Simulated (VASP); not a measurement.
Computed with PBEsol GGA, VASP's PBE PAW potentials (set 64) (plane waves; VASP 6.6.1).

The input files of a VASP run:

**INCAR**
```
CSHIFT  =  0.1
LMAXMIX  =  6   ! l cut-off of mixed one-centre charges
ISMEAR  =  0
NBANDS  =  93
LCHARG  =  .FALSE.
LWAVE  =  .FALSE.
NEDOS  =  1001   ! DOS grid
LASPH  =  .TRUE.
SYSTEM  =  HgBr2
EDIFF  =  1E-7   ! SCF stop (eV)
ENCUT  =  400   ! plane-wave cut-off (eV)
NELM  =  100   ! most electronic steps
ALGO  =  Normal
SIGMA  =  0.01   ! width (eV)
LREAL  =  .FALSE.   ! projection in real space or not
PREC  =  Accurate
GGA  =  PS   ! PBEsol
LOPTICS  =  .TRUE.
```

KPOINTS:
```
Automatic
0
gamma
  8 8 3
```

File POSCAR:
```
HgBr2
4.0873510
  0.5407175683  -0.8412042220   0.0000000000
  0.5407175683   0.8412042220   0.0000000000
  0.0000000000   0.0000000000   3.1021921571
Hg Br
2 4
direct
  0.6423949050   0.3576050950   0.8327707350
  0.3576050950   0.6423949050   0.3327707350
  0.6339380408   0.3660619592   0.4611524900
  0.3660619592   0.6339380408   0.9611524900
  0.9222237168   0.0777762832   0.7060767750
  0.0777762832   0.9222237168   0.2060767750
```

POTCAR, in this order: Hg Br (PBE.64 set). Program: vasp_std.

What VASP printed:

### OUTCAR
```
 ion  position               nearest neighbor table
   1  0.642  0.358  0.833-   4 2.50   5 2.51   5 3.12   5 3.12   4 3.15   4 3.15
   2  0.358  0.642  0.333-   3 2.50   6 2.51   6 3.12   6 3.12   3 3.15   3 3.15
   3  0.634  0.366  0.461-   2 2.50   2 3.15   2 3.15
   4  0.366  0.634  0.961-   1 2.50   1 3.15   1 3.15
   5  0.922  0.078  0.706-   1 2.51   1 3.12   1 3.12
   6  0.078  0.922  0.206-   2 2.51   2 3.12   2 3.12
  LATTYP: Found a base centered orthorhombic cell.
 ALAT       =     4.4202049874
 B/A-ratio  =     1.5557183108
 C/A-ratio  =     2.8685882786
 Subroutine PRICEL returns:
 Original cell was already a primitive cell.
 Subroutine GETGRP returns: Found  4 space group operations
The static configuration has the point symmetry C_1h.
 The point group associated with its full space group is C_2v.
The dynamic configuration has the point symmetry C_1h.
 Subroutine INISYM returns: Found  4 space group operations
 Subroutine IBZKPT returns following result:
 Found     42 irreducible k-points:

 Following reciprocal coordinates:
            Coordinates               Weight
  0.000000  0.000000  0.000000      1.000000
  0.125000  0.000000  0.000000      4.000000
  0.250000  0.000000  0.000000      4.000000
  0.375000  0.000000  0.000000      4.000000
  0.500000  0.000000  0.000000      2.000000
  0.125000  0.125000  0.000000      2.000000
  0.250000  0.125000  0.000000      4.000000
  0.375000  0.125000  0.000000      4.000000
  0.500000  0.125000  0.000000      4.000000
 -0.375000  0.125000  0.000000      4.000000
 -0.250000  0.125000  0.000000      4.000000
 -0.125000  0.125000  0.000000      2.000000
  0.250000  0.250000  0.000000      2.000000
  0.375000  0.250000  0.000000      4.000000
  0.500000  0.250000  0.000000      4.000000
 -0.375000  0.250000  0.000000      4.000000
 -0.250000  0.250000  0.000000      2.000000
...
```

OSZICAR:
```
       N       E                     dE             d eps       ncg     rms          rms(c)
DAV:   1     0.356212563966E+03    0.35621E+03   -0.16680E+04  7820   0.396E+02
DAV:   2     0.845533740321E+01   -0.34776E+03   -0.30941E+03  9113   0.132E+02
DAV:   3    -0.121513387265E+02   -0.20607E+02   -0.20372E+02  9336   0.350E+01
DAV:   4    -0.122616729064E+02   -0.11033E+00   -0.11030E+00  9080   0.259E+00
DAV:   5    -0.122621147653E+02   -0.44186E-03   -0.44185E-03  9136   0.158E-01    0.131E+01
DAV:   6    -0.112433866580E+02    0.10187E+01   -0.30676E-01  9726   0.588E+00    0.103E+01
DAV:   7    -0.111588928525E+02    0.84494E-01   -0.27448E-01  9096   0.151E+00    0.406E+00
DAV:   8    -0.111525046823E+02    0.63882E-02   -0.67808E-02  8936   0.104E+00    0.968E-01
DAV:   9    -0.111519839250E+02    0.52076E-03   -0.36215E-03  9136   0.232E-01    0.282E-01
DAV:  10    -0.111520864176E+02   -0.10249E-03   -0.50253E-04  8568   0.677E-02    0.832E-02
DAV:  11    -0.111521227293E+02   -0.36312E-04   -0.55203E-05  9096   0.214E-02    0.431E-02
DAV:  12    -0.111521314280E+02   -0.86987E-05   -0.30273E-06  8792   0.478E-03    0.194E-02
DAV:  13    -0.111521332869E+02   -0.18589E-05   -0.15060E-06  8808   0.334E-03    0.313E-03
DAV:  14    -0.111521335644E+02   -0.27745E-06   -0.18477E-07  9248   0.967E-04    0.145E-03
DAV:  15    -0.111521337268E+02   -0.16241E-06   -0.67176E-08  7896   0.605E-04    0.612E-04
DAV:  16    -0.111521337384E+02   -0.11648E-07   -0.12825E-08  8056   0.264E-04
   1 F= -.11152134E+02 E0= -.11152134E+02  d E =-.582647E-21
 imaginary and real dielectric function
```

File OUTCAR:
```
------------------------ aborting loop because EDIFF is reached ----------------------------------------
  FORCE on cell =-STRESS in cart. coord.  units (eV):
  Direction    XX          YY          ZZ          XY          YZ          ZX
  --------------------------------------------------------------------------------------
  Total        0.0685242     -0.0256546      0.0375682      0.0000000      0.0000000      0.0000000
  in kB        0.5697156     -0.2132947      0.3123446      0.0000000      0.0000000      0.0000000
  external PRESSURE =       0.2229218 kB  Pullay stress =       0.0000000 kB
  volume of cell :      192.71
      direct lattice vectors                 reciprocal lattice vectors
     2.210102494 -3.438296918  0.000000000     0.226233852 -0.145420832  0.000000000
     2.210102494  3.438296918  0.000000000     0.226233852  0.145420832  0.000000000
     0.000000000  0.000000000 12.679748216     0.000000000  0.000000000  0.078865919
 POSITION                                       TOTAL-FORCE (eV/Angst)
 -----------------------------------------------------------------------------------
      2.21010     -0.97919     10.55932         0.000000     -0.012448      0.008744
      2.21010      0.97919      4.21945         0.000000      0.012448      0.008744
      2.21010     -0.92104      5.84730         0.000000     -0.002990     -0.000198
      2.21010      0.92104     12.18717         0.000000      0.002990     -0.000198
      2.21010     -2.90346      8.95288         0.000000     -0.015733     -0.008546
      2.21010      2.90346      2.61300         0.000000      0.015733     -0.008546
 -----------------------------------------------------------------------------------
    total drift:                                0.000000      0.000000      0.000577
  FREE ENERGIE OF THE ION-ELECTRON SYSTEM (eV)
  ---------------------------------------------------
  free  energy   TOTEN  =       -11.1521337384 eV

  energy  without entropy=      -11.1521337384  energy(sigma->0) =      -11.15213374

 plasma frequency squared (from intraband transitions) (eV^2)
  --------------------------------------------------------------------------------------
       0.000       0.000       0.000
       0.000       0.000       0.000
       0.000       0.000       0.000

 plasma frequency squared (from interband transitions, int dw w eps(2)(w)) (eV^2)
  --------------------------------------------------------------------------------------
     292.100       0.000       0.000       0.000       0.000       0.000
       0.000       0.000     292.946       0.000       0.000       0.000
       0.000       0.000       0.000       0.000     291.645       0.000
```
(Selected blocks of OUTCAR.)

The dielectric response may not be converged in the k-mesh; for small gaps it tends to come out too large.

The compound is HgBr2 in the sg36 structure. It was relaxed first.
